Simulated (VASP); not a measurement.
Calculation: PBE GGA, VASP's PBE PAW potentials (set 64) (plane waves; VASP 6.6.1).

VASP ran on this input.

INCAR:
```
SYSTEM = Pd
PREC = Accurate; ENCUT = 480; LREAL = .FALSE.
LASPH = .TRUE.
EDIFF = 1E-7; NELM = 100; ALGO = Normal
LMAXMIX = 4
ISMEAR = 1; SIGMA = 0.1
GGA = PE
ISIF = 2
LWAVE = .FALSE.; LCHARG = .FALSE.
```

**POSCAR**
```
Pd
1
    0.0000000000     2.0281470529     1.9690748086
    2.0281470529     0.0000000000     1.9690748086
    2.0281470529     2.0281470529     0.0000000000
Pd
1
Direct
  0.0000000000   0.0000000000   0.0000000000
```

### KPOINTS
```
Automatic mesh
0
Gamma
14 14 14
0 0 0
```

POTCAR, in this order: Pd (PBE.64 set). Program: vasp_std.

The resulting files:

File OSZICAR:
```
       N       E                     dE             d eps       ncg     rms          rms(c)
DAV:   1     0.367435691889E+02    0.36744E+02   -0.49975E+03  4456   0.964E+02
DAV:   2    -0.504534772874E+01   -0.41789E+02   -0.40487E+02  4646   0.184E+02
DAV:   3    -0.543828985170E+01   -0.39294E+00   -0.39119E+00  5116   0.205E+01
DAV:   4    -0.544035855806E+01   -0.20687E-02   -0.20684E-02  5033   0.139E+00
DAV:   5    -0.544038373011E+01   -0.25172E-04   -0.25171E-04  5062   0.134E-01    0.596E+00
DAV:   6    -0.519074181083E+01    0.24964E+00   -0.13508E+00  4503   0.107E+01    0.294E+00
DAV:   7    -0.518498546920E+01    0.57563E-02   -0.29459E-03  4662   0.708E-01    0.167E+00
DAV:   8    -0.518226428142E+01    0.27212E-02   -0.93097E-04  4655   0.248E-01    0.277E-02
DAV:   9    -0.518227151496E+01   -0.72335E-05   -0.15844E-05  5360   0.422E-02    0.107E-02
DAV:  10    -0.518227234510E+01   -0.83014E-06   -0.89960E-07  4933   0.100E-02    0.299E-03
DAV:  11    -0.518227240366E+01   -0.58558E-07   -0.12963E-07  4809   0.449E-03
   1 F= -.51822724E+01 E0= -.51816888E+01  d E =-.175095E-02
```

### OUTCAR
```
------------------------ aborting loop because EDIFF is reached ----------------------------------------
  FORCE on cell =-STRESS in cart. coord.  units (eV):
  Direction    XX          YY          ZZ          XY          YZ          ZX
  --------------------------------------------------------------------------------------
  Total       -0.8308912     -0.8308912     -0.7570769      0.0000000      0.0000000      0.0000000
  in kB      -82.1795256    -82.1795256    -74.8789055      0.0000000      0.0000000      0.0000000
  external PRESSURE =     -79.7459856 kB  Pullay stress =       0.0000000 kB
  volume of cell :       16.20
      direct lattice vectors                 reciprocal lattice vectors
     0.000000000  2.028147053  1.969074809    -0.246530447  0.246530447  0.253926361
     2.028147053  0.000000000  1.969074809     0.246530447 -0.246530447  0.253926361
     2.028147053  2.028147053  0.000000000     0.246530447  0.246530447 -0.253926361
 POSITION                                       TOTAL-FORCE (eV/Angst)
 -----------------------------------------------------------------------------------
      0.00000      0.00000      0.00000        -0.000000      0.000000      0.000000
 -----------------------------------------------------------------------------------
    total drift:                               -0.000000     -0.000000     -0.000000
  FREE ENERGIE OF THE ION-ELECTRON SYSTEM (eV)
  ---------------------------------------------------
  free  energy   TOTEN  =        -5.1822724037 eV

  energy  without entropy=       -5.1805214532  energy(sigma->0) =       -5.18168875
```
(Selected blocks of OUTCAR.)

The compound is Pd in the fcc structure. This cell was strained or had an atom moved on purpose.
